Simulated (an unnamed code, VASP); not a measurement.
## Al: VASP beside the unnamed code

Wanted: the spread between two codes on one cell, functional and k mesh. The cell is taken from a series of runs on this material, whose earlier steps may have relaxed, scaled, displaced or heated it; both programs get it as it stands.

Calculated with the unnamed code; plane waves, with VASP 6.6.1 beside it; PBEsol.

## 1. The structure

The cell holds 6 atoms: 6 Al. Its edges and angles: a = 2.828 Å, b = 4.814 Å, c = 33.097 Å, α = 90.0°, β = 90.0°, γ = 90.0°. It derives from Al. Vacuum lies along c.

As a file:

```xyz
6
Lattice="1.9998 1.9998 0.0000 -3.4042 3.4042 0.0000 0.0000 0.0000 33.0974" Properties=species:S:1:pos:R:3
Al    0.0840    2.9158    6.2126
Al   -2.6180    3.6180    6.2126
Al   -0.3511    1.3510    8.5200
Al   -1.0532    4.0530    8.5200
Al   -1.4883    2.4882   10.8274
Al    1.2137    1.7860   10.8274
```

## 2. VASP: zone-centre phonons, PBEsol, pair 1

Second derivatives magnify differences that forces hide, and they need a tight electronic threshold.

Lines of VASP's logs that name or quote its potential files are left out.

INCAR

```
SYSTEM = Al
PREC = Accurate
ENCUT = 500
EDIFF = 1E-08
NELM = 120
ISMEAR = 1
SIGMA = 0.2
LREAL = .FALSE.
ALGO = Normal
GGA = PS
NBANDS = 15
LORBIT = 11
LWAVE = .FALSE.
LCHARG = .FALSE.
ISIF = 2
IBRION = 8
LASPH = .TRUE.
GGA_COMPAT = .FALSE.
NELMDL = -8
KPAR = 2
```

POSCAR

```
Al
1.0
    1.9998446809      1.9998446809      0.0000000000
   -3.4041548846      3.4041548846      0.0000000000
    0.0000000000      0.0000000000     33.0973881346
Al
6
Direct
    0.7500000000      0.4159410410      0.1877076210
    0.2500000000      0.9159410410      0.1877076210
    0.2500000000      0.2500000000      0.2574221254
    0.7500000000      0.7500000000      0.2574221254
    0.2500000000      0.5840589590      0.3271366299
    0.7500000000      0.0840589590      0.3271366299
```

KPOINTS

```
Automatic mesh
0
Gamma
12 8 1
0 0 0
```

The projector-augmented-wave data sets are Al (PBE family, release 64).

On the command line:

```sh
> mpirun -np 2 vasp_std
```

Numbers of over 12 decimals in the logs are rounded to 6 here.

The program printed:

```text
[banner, memory and clock lines left out]
running    2 mpi-ranks, on    1 nodes
 distrk:  each k-point on    1 cores,    2 groups
 distr:  one band on    1 cores,    1 groups

 POSCAR found type information on POSCAR Al
 POSCAR found :  1 types and       6 ions
|                                                                             |
|               ----> ADVICE to this user running VASP <----                  |
|                                                                             |
|     You enforced a specific xc type in the INCAR file but a different       |
|     [... a line on the potential file left out ...]
|     I HOPE YOU KNOW WHAT YOU ARE DOING!                                     |
|                                                                             |

 LDA part: xc-table for (Slater+PW92), standard interpolation
 POSCAR, INCAR and KPOINTS ok, starting setup
 FFT: planning ... GRIDC
 FFT: planning ... GRID_SOFT
 FFT: planning ... GRID
 WAVECAR not read
 entering main loop
       N       E                     dE             d eps       ncg     rms          rms(c)
DAV:   1     0.756348648329E+02    0.75635E+02   -0.50711E+03  1050   0.769E+02
DAV:   2    -0.204964639235E+02   -0.96131E+02   -0.89450E+02  1556   0.136E+02
DAV:   3    -0.241072278584E+02   -0.36108E+01   -0.35595E+01  1401   0.304E+01
DAV:   4    -0.242406276581E+02   -0.13340E+00   -0.13333E+00  1750   0.737E+00
DAV:   5    -0.242442310004E+02   -0.36033E-02   -0.36033E-02  1838   0.111E+00
DAV:   6    -0.242443827013E+02   -0.15170E-03   -0.15170E-03  1832   0.177E-01
DAV:   7    -0.242443949777E+02   -0.12276E-04   -0.12277E-04  1857   0.371E-02
DAV:   8    -0.242443957519E+02   -0.77425E-06   -0.77390E-06  1850   0.765E-03    0.401E+00
DAV:   9    -0.231673436537E+02    0.10771E+01   -0.23838E+00  1169   0.630E+00    0.220E+00
DAV:  10    -0.229867934697E+02    0.18055E+00   -0.29772E-01  1421   0.240E+00    0.799E-01
DAV:  11    -0.229480115586E+02    0.38782E-01   -0.46993E-02  1424   0.100E+00    0.337E-01
DAV:  12    -0.229377729129E+02    0.10239E-01   -0.99799E-03  1407   0.486E-01    0.137E-01
DAV:  13    -0.229383144996E+02   -0.54159E-03   -0.11601E-03  1374   0.180E-01    0.815E-02
DAV:  14    -0.229391182313E+02   -0.80373E-03   -0.38992E-03  1267   0.225E-01    0.474E-02
[...]
DAV:  22    -0.229435982133E+02   -0.16315E-04   -0.94397E-07  1148   0.242E-03    0.209E-04
DAV:  23    -0.229436038357E+02   -0.56224E-05   -0.10087E-07  1254   0.104E-03    0.234E-04
DAV:  24    -0.229436051295E+02   -0.12938E-05   -0.13580E-08  1213   0.498E-04    0.881E-05
DAV:  25    -0.229436060527E+02   -0.92320E-06   -0.65529E-09  1157   0.298E-04    0.110E-04
DAV:  26    -0.229436063325E+02   -0.27978E-06   -0.16766E-09   924   0.177E-04    0.159E-05
DAV:  27    -0.229436063740E+02   -0.41494E-07   -0.26880E-10   938   0.109E-04    0.145E-05
DAV:  28    -0.229436063888E+02   -0.14778E-07   -0.64272E-11   854   0.850E-05    0.136E-05
DAV:  29    -0.229436063897E+02   -0.88721E-09    0.32045E-11   910   0.617E-05
   1 F= -.22943606E+02 E0= -.22940475E+02  d E =-.939380E-02
 Linear response reoptimize wavefunctions to high precision
DAV:   1    -0.229436063898E+02   -0.16360E-09    0.56558E-11   854   0.502E-05
DAV:   2    -0.229436063898E+02   -0.14552E-10    0.61443E-11   854   0.427E-05
 Linear response DOF=           4
 Linear response progress:
  Degree of freedom:   1/  4
       N       E                     dE             d eps       ncg     rms          rms(c)
RMM:   1    -0.842409630338E-02   -0.84241E-02    0.65652E-03  3740   0.503E-01
RMM:   2    -0.653720048520E-02    0.18869E-02   -0.66875E-04  2429   0.157E-01    0.464E-02
RMM:   3    -0.647365703712E-02    0.63543E-04   -0.24355E-04  2454   0.645E-02    0.228E-02
RMM:   4    -0.649812591735E-02   -0.24469E-04   -0.68024E-05  2585   0.299E-02    0.822E-03
RMM:   5    -0.649766997196E-02    0.45595E-06   -0.49167E-06  2667   0.115E-02    0.276E-03
RMM:   6    -0.649838760125E-02   -0.71763E-06   -0.34472E-06  2763   0.362E-03    0.156E-03
RMM:   7    -0.649843560771E-02   -0.48006E-07    0.13637E-06  2672   0.132E-03    0.777E-04
RMM:   8    -0.649782810190E-02    0.60751E-06    0.23833E-07  2723   0.690E-04    0.154E-04
RMM:   9    -0.649813813077E-02   -0.31003E-06   -0.88954E-08  2715   0.277E-04    0.489E-05
RMM:  10    -0.649819019185E-02   -0.52061E-07   -0.36192E-08  2899   0.101E-04    0.180E-05
RMM:  11    -0.649817965976E-02    0.10532E-07   -0.63887E-09  2698   0.415E-05    0.771E-06
RMM:  12    -0.649817538645E-02    0.42733E-08    0.17388E-09  2853   0.160E-05    0.343E-06
 first order change of Fermi-energy   0.30775E-02
 force on displaced ion       1 direction 1 :  -3.599   1.706   0.036
 Linear response progress:
  Degree of freedom:   2/  4
       N       E                     dE             d eps       ncg     rms          rms(c)
RMM:   1    -0.150666167497E-01   -0.15067E-01    0.11641E-02  2731   0.579E-01
RMM:   2    -0.134691011688E-01    0.15975E-02   -0.85497E-04  1700   0.178E-01    0.460E-02
RMM:   3    -0.134015735112E-01    0.67528E-04   -0.44746E-04  1795   0.782E-02    0.207E-02
RMM:   4    -0.134116146615E-01   -0.10041E-04   -0.40985E-05  1883   0.283E-02    0.118E-02
RMM:   5    -0.134084538841E-01    0.31608E-05   -0.10496E-05  1912   0.105E-02    0.866E-03
RMM:   6    -0.134029194887E-01    0.55344E-05   -0.32979E-06  1835   0.641E-03    0.277E-03
RMM:   7    -0.134000242202E-01    0.28953E-05   -0.34186E-07  1875   0.263E-03    0.776E-04
RMM:   8    -0.133986047093E-01    0.14195E-05   -0.40857E-08  1888   0.110E-03    0.371E-04
RMM:   9    -0.133992397939E-01   -0.63508E-06   -0.33177E-08  1912   0.526E-04    0.167E-04
RMM:  10    -0.133998434560E-01   -0.60366E-06   -0.24833E-08  1922   0.369E-04    0.108E-04
RMM:  11    -0.134004544336E-01   -0.61098E-06   -0.46298E-08  1827   0.481E-04    0.724E-05
RMM:  12    -0.134007671022E-01   -0.31267E-06   -0.15351E-08  1922   0.295E-04    0.408E-05
RMM:  13    -0.134008598237E-01   -0.92721E-07    0.34525E-09  1966   0.121E-04    0.234E-05
RMM:  14    -0.134008949374E-01   -0.35114E-07    0.38739E-09  1895   0.124E-04    0.129E-05
RMM:  15    -0.134008822230E-01    0.12714E-07    0.51609E-09  1956   0.539E-05    0.679E-06
RMM:  16    -0.134008829388E-01   -0.71581E-09   -0.17400E-10  1907   0.346E-05    0.529E-06
 first order change of Fermi-energy  -0.16140E+00
 force on displaced ion       1 direction 3 :   0.026  -0.026  -3.280
 Linear response progress:
  Degree of freedom:   3/  4
       N       E                     dE             d eps       ncg     rms          rms(c)
RMM:   1    -0.853091398050E-02   -0.85309E-02    0.12771E-02  3547   0.500E-01
RMM:   2    -0.671558194885E-02    0.18153E-02   -0.53831E-04  2440   0.131E-01    0.435E-02
RMM:   3    -0.665736630805E-02    0.58216E-04   -0.27286E-04  2420   0.596E-02    0.206E-02
RMM:   4    -0.668537608641E-02   -0.28010E-04   -0.62651E-05  2551   0.284E-02    0.797E-03
RMM:   5    -0.668938553423E-02   -0.40094E-05   -0.54973E-06  2684   0.109E-02    0.410E-03
RMM:   6    -0.668930388612E-02    0.81648E-07   -0.90718E-07  2709   0.367E-03    0.131E-03
RMM:   7    -0.669063559837E-02   -0.13317E-05   -0.12732E-07  2702   0.140E-03    0.582E-04
RMM:   8    -0.669000101302E-02    0.63459E-06    0.28598E-07  2701   0.616E-04    0.166E-04
RMM:   9    -0.669019803908E-02   -0.19703E-06   -0.97221E-09  2790   0.222E-04    0.387E-05
RMM:  10    -0.669027405335E-02   -0.76014E-07    0.11678E-10  2875   0.736E-05    0.154E-05
RMM:  11    -0.669029218749E-02   -0.18134E-07    0.11660E-08  2771   0.248E-05    0.550E-06
RMM:  12    -0.669028311428E-02    0.90732E-08    0.46816E-09  2889   0.952E-06    0.326E-06
 first order change of Fermi-energy  -0.45569E-03
 force on displaced ion       3 direction 1 :  -4.218   1.915  -0.026
 Linear response progress:
  Degree of freedom:   4/  4
       N       E                     dE             d eps       ncg     rms          rms(c)
RMM:   1    -0.153985224848E-01   -0.15399E-01    0.69411E-02  2444   0.683E-01
RMM:   2    -0.144534536997E-01    0.94507E-03   -0.10656E-03  1689   0.186E-01    0.571E-02
RMM:   3    -0.145315288510E-01   -0.78075E-04   -0.10787E-03  1883   0.103E-01    0.452E-02
RMM:   4    -0.142459019796E-01    0.28563E-03   -0.17874E-04  1864   0.370E-02    0.195E-02
RMM:   5    -0.142685558885E-01   -0.22654E-04   -0.37711E-05  1737   0.214E-02    0.833E-03
RMM:   6    -0.142783722888E-01   -0.98164E-05   -0.26641E-06  1825   0.804E-03    0.161E-03
RMM:   7    -0.142786896573E-01   -0.31737E-06   -0.20116E-07  1907   0.241E-03    0.754E-04
RMM:   8    -0.142779797262E-01    0.70993E-06   -0.45784E-08  1892   0.828E-04    0.266E-04
RMM:   9    -0.142779183256E-01    0.61401E-07   -0.28648E-08  1903   0.463E-04    0.946E-05
RMM:  10    -0.142780290493E-01   -0.11072E-06   -0.14687E-08  1875   0.323E-04    0.667E-05
RMM:  11    -0.142780486512E-01   -0.19602E-07   -0.76645E-09  1878   0.297E-04    0.476E-05
RMM:  12    -0.142780107975E-01    0.37854E-07   -0.10773E-09  1928   0.179E-04    0.226E-05
RMM:  13    -0.142780149552E-01   -0.41577E-08   -0.39732E-10  1999   0.559E-05    0.112E-05
 first order change of Fermi-energy   0.10484E-03
 force on displaced ion       3 direction 3 :  -0.026   0.026  -5.975
 Linear response finished
```

Hardware: 2 MPI ranks of AMD EPYC 7R43 (Zen 3), shared host.

From OUTCAR (step 2):

```text
ion  position               nearest neighbor table
   1  0.750  0.416  0.188-   2 2.79   2 2.79   2 2.79   2 2.79   4 2.81   3 2.82   3 2.82
   2  0.250  0.916  0.188-   1 2.79   1 2.79   1 2.79   1 2.79   3 2.81   4 2.82   4 2.82
   3  0.250  0.250  0.257-   4 2.79   4 2.79   4 2.79   4 2.79   2 2.81   5 2.81   1 2.82   1 2.82
                             6 2.82   6 2.82
   4  0.750  0.750  0.257-   3 2.79   3 2.79   3 2.79   3 2.79   1 2.81   6 2.81   2 2.82   2 2.82
                             5 2.82   5 2.82
   5  0.250  0.584  0.327-   6 2.79   6 2.79   6 2.79   6 2.79   3 2.81   4 2.82   4 2.82
   6  0.750  0.084  0.327-   5 2.79   5 2.79   5 2.79   5 2.79   4 2.81   3 2.82   3 2.82

  LATTYP: Found a simple orthorhombic cell.
 ALAT       =     2.8282074704
 B/A-ratio  =     1.7022096351
 C/A-ratio  =    11.7026026136

 Subroutine GETGRP returns: Found  4 space group operations
 (whereof  1 operations were pure point group operations)

The static configuration has the point symmetry C_1 .
 The point group associated with its full space group is C_2h.

 Found     35 irreducible k-points:

   k-points           NKPTS =     35   k-points in BZ     NKDIM =     35   number of bands    NBANDS=     15

   dimension x,y,z NGX =    24 NGY =   36 NGZ =  250
   dimension x,y,z NGXF=    48 NGYF=   72 NGZF=  500

   ENCUT  =  500.0 eV  36.75 Ry    6.06 a.u.   5.16  8.78 60.34*2*pi/ulx,y,z

   NELECT =      18.0000    total number of electrons

 k-points in reciprocal lattice and weights: Automatic mesh
   0.00000000  0.00000000  0.00000000       0.010
   0.08333333  0.00000000  0.00000000       0.021
   0.16666667  0.00000000  0.00000000       0.021
   0.25000000  0.00000000  0.00000000       0.021
   0.33333333  0.00000000  0.00000000       0.021
   0.41666667  0.00000000  0.00000000       0.021
   0.50000000  0.00000000  0.00000000       0.010
   0.00000000  0.12500000  0.00000000       0.021
   0.08333333  0.12500000  0.00000000       0.042
[...]
0.41666667  0.50000000  0.00000000       0.021
   0.50000000  0.50000000  0.00000000       0.010

 average (electrostatic) potential at core
       1 -81.5115       2 -81.5115       3 -81.3891       4 -81.3891       5 -81.5115
       6 -81.5115

 Eigenvectors and eigenvalues of the dynamical matrix
 ----------------------------------------------------

   1 f  =   10.344877 THz    64.998777 2PiTHz  345.067943 cm-1    42.782953 meV
             X         Y         Z           dx          dy          dz
      0.083956  2.915811  6.212632    -0.104707    0.104707    0.110378
     -2.618044  3.617966  6.212632     0.104707   -0.104707   -0.110378
     -0.351078  1.351000  8.520000    -0.464334    0.464334    0.023786
     -1.053233  4.053000  8.520000     0.464334   -0.464334   -0.023786
     -1.488266  2.488188 10.827368     0.104707   -0.104707   -0.110378
      1.213734  1.786033 10.827368    -0.104707    0.104707    0.110378

   2 f  =    9.817736 THz    61.686657 2PiTHz  327.484438 cm-1    40.602877 meV
             X         Y         Z           dx          dy          dz
      0.083956  2.915811  6.212632     0.306525   -0.306525    0.067151
     -2.618044  3.617966  6.212632    -0.306525    0.306525   -0.067151
     -0.351078  1.351000  8.520000    -0.129595    0.129595   -0.285589
     -1.053233  4.053000  8.520000     0.129595   -0.129595    0.285589
     -1.488266  2.488188 10.827368    -0.306525    0.306525   -0.067151
      1.213734  1.786033 10.827368     0.306525   -0.306525    0.067151

   3 f  =    9.606453 THz    60.359127 2PiTHz  320.436796 cm-1    39.729081 meV
             X         Y         Z           dx          dy          dz
      0.083956  2.915811  6.212632    -0.353520    0.353520    0.006888
     -2.618044  3.617966  6.212632     0.353520   -0.353520   -0.006888
     -0.351078  1.351000  8.520000     0.000000   -0.000000   -0.000000
     -1.053233  4.053000  8.520000    -0.000000    0.000000   -0.000000
     -1.488266  2.488188 10.827368    -0.353520    0.353520    0.006888
      1.213734  1.786033 10.827368     0.353520   -0.353520   -0.006888

   4 f  =    9.197720 THz    57.790979 2PiTHz  306.802916 cm-1    38.038696 meV
             X         Y         Z           dx          dy          dz
      0.083956  2.915811  6.212632    -0.003577    0.003577    0.288669
     -2.618044  3.617966  6.212632    -0.003577    0.003577    0.288669
     -0.351078  1.351000  8.520000     0.007144   -0.007144   -0.577224
     -1.053233  4.053000  8.520000     0.007144   -0.007144   -0.577224
     -1.488266  2.488188 10.827368    -0.003577    0.003577    0.288669
      1.213734  1.786033 10.827368    -0.003577    0.003577    0.288669

   5 f  =    6.859847 THz    43.101690 2PiTHz  228.819869 cm-1    28.370035 meV
             X         Y         Z           dx          dy          dz
      0.083956  2.915811  6.212632    -0.138169    0.138169    0.168316
     -2.618044  3.617966  6.212632     0.138169   -0.138169   -0.168316
     -0.351078  1.351000  8.520000     0.087134   -0.087134   -0.593120
     -1.053233  4.053000  8.520000    -0.087134    0.087134    0.593120
     -1.488266  2.488188 10.827368     0.138169   -0.138169   -0.168316
      1.213734  1.786033 10.827368    -0.138169    0.138169    0.168316

   6 f  =    6.165655 THz    38.739952 2PiTHz  205.664107 cm-1    25.499088 meV
             X         Y         Z           dx          dy          dz
      0.083956  2.915811  6.212632    -0.219381   -0.219381   -0.000000
     -2.618044  3.617966  6.212632     0.219381    0.219381    0.000000
     -0.351078  1.351000  8.520000     0.392102    0.392102    0.000000
     -1.053233  4.053000  8.520000    -0.392102   -0.392102   -0.000000
     -1.488266  2.488188 10.827368     0.219381    0.219381    0.000000
      1.213734  1.786033 10.827368    -0.219381   -0.219381   -0.000000

   7 f  =    5.593933 THz    35.147715 2PiTHz  186.593506 cm-1    23.134636 meV
             X         Y         Z           dx          dy          dz
      0.083956  2.915811  6.212632    -0.004871    0.004871   -0.499953
     -2.618044  3.617966  6.212632     0.004871   -0.004871    0.499953
     -0.351078  1.351000  8.520000    -0.000000    0.000000    0.000000
     -1.053233  4.053000  8.520000    -0.000000   -0.000000   -0.000000
     -1.488266  2.488188 10.827368    -0.004871    0.004871   -0.499953
      1.213734  1.786033 10.827368     0.004871   -0.004871    0.499953

   8 f  =    5.410595 THz    33.995774 2PiTHz  180.478038 cm-1    22.376415 meV
             X         Y         Z           dx          dy          dz
      0.083956  2.915811  6.212632    -0.353553   -0.353553   -0.000000
     -2.618044  3.617966  6.212632     0.353553    0.353553   -0.000000
     -0.351078  1.351000  8.520000     0.000000    0.000000   -0.000000
     -1.053233  4.053000  8.520000     0.000000    0.000000    0.000000
     -1.488266  2.488188 10.827368    -0.353553   -0.353553    0.000000
      1.213734  1.786033 10.827368     0.353553    0.353553    0.000000

   9 f  =    5.379796 THz    33.802258 2PiTHz  179.450691 cm-1    22.249040 meV
             X         Y         Z           dx          dy          dz
      0.083956  2.915811  6.212632     0.002634   -0.002634   -0.499986
     -2.618044  3.617966  6.212632     0.002634   -0.002634   -0.499986
     -0.351078  1.351000  8.520000    -0.000000    0.000000   -0.000000
     -1.053233  4.053000  8.520000     0.000000   -0.000000    0.000000
     -1.488266  2.488188 10.827368    -0.002634    0.002634    0.499986
      1.213734  1.786033 10.827368    -0.002634    0.002634    0.499986

  10 f  =    4.734919 THz    29.750376 2PiTHz  157.939911 cm-1    19.582044 meV
             X         Y         Z           dx          dy          dz
      0.083956  2.915811  6.212632    -0.277258   -0.277258   -0.000000
     -2.618044  3.617966  6.212632     0.277258    0.277258    0.000000
     -0.351078  1.351000  8.520000    -0.310251   -0.310251   -0.000000
     -1.053233  4.053000  8.520000     0.310251    0.310251    0.000000
     -1.488266  2.488188 10.827368     0.277258    0.277258    0.000000
      1.213734  1.786033 10.827368    -0.277258   -0.277258   -0.000000

  11 f  =    4.698413 THz    29.520999 2PiTHz  156.722187 cm-1    19.431066 meV
             X         Y         Z           dx          dy          dz
      0.083956  2.915811  6.212632     0.031431   -0.031431    0.452744
     -2.618044  3.617966  6.212632    -0.031431    0.031431   -0.452744
     -0.351078  1.351000  8.520000     0.100032   -0.100032    0.257064
     -1.053233  4.053000  8.520000    -0.100032    0.100032   -0.257064
     -1.488266  2.488188 10.827368    -0.031431    0.031431   -0.452744
      1.213734  1.786033 10.827368     0.031431   -0.031431    0.452744

  12 f  =    3.874731 THz    24.345653 2PiTHz  129.247116 cm-1    16.024593 meV
             X         Y         Z           dx          dy          dz
      0.083956  2.915811  6.212632     0.203935   -0.203935    0.005014
     -2.618044  3.617966  6.212632     0.203935   -0.203935    0.005014
     -0.351078  1.351000  8.520000    -0.408343    0.408343   -0.010148
     -1.053233  4.053000  8.520000    -0.408343    0.408343   -0.010148
     -1.488266  2.488188 10.827368     0.203935   -0.203935    0.005014
      1.213734  1.786033 10.827368     0.203935   -0.203935    0.005014

  13 f  =    3.819613 THz    23.999335 2PiTHz  127.408568 cm-1    15.796642 meV
             X         Y         Z           dx          dy          dz
      0.083956  2.915811  6.212632     0.204206    0.204206   -0.000000
     -2.618044  3.617966  6.212632     0.204206    0.204206    0.000000
     -0.351078  1.351000  8.520000    -0.408166   -0.408166   -0.000000
     -1.053233  4.053000  8.520000    -0.408166   -0.408166    0.000000
     -1.488266  2.488188 10.827368     0.204206    0.204206    0.000000
      1.213734  1.786033 10.827368     0.204206    0.204206   -0.000000
    [... 43 further lines ...]
     -1.488266  2.488188 10.827368     0.283682   -0.283682    0.076450
      1.213734  1.786033 10.827368     0.283682   -0.283682    0.076450

 ELASTIC MODULI CONTR FROM IONIC RELAXATION (kBar)
 Direction    XX          YY          ZZ          XY          YZ          ZX
 --------------------------------------------------------------------------------
 XX         -20.2035    -13.9358    -63.4787     -0.4306    -10.4510     -6.0145
 YY         -13.9358    -20.2035    -63.4787     -0.4526      3.5678     12.4095
 ZZ         -63.4787    -63.4787   -241.4862     -4.9281     -0.8320      0.8361
 XY          -0.4306     -0.4526     -4.9281     -2.0031      7.1884     -6.5853
 YZ         -10.4510      3.5678     -0.8320      7.1884    -42.7842      4.4411
 ZX          -6.0145     12.4095      0.8361     -6.5853      4.4411    -50.2189
 --------------------------------------------------------------------------------
```

(Continued in part 2 of 2.)

[Lines on the potential files, build, host, timing and source positions are cut from VASP's logs without a mark.]

[Logs are printed without paths, hosts, clocks, repeated set-up lines and the standing remarks that a program may print on its own settings, such as how far it seeks lower states.]

[Hosts, paths, dates, database ids (printed as entryN), source tags and the programs' standing remarks are cut or masked in the printed files.]

[VASP runs that did not converge can be left out without a line of their own.]
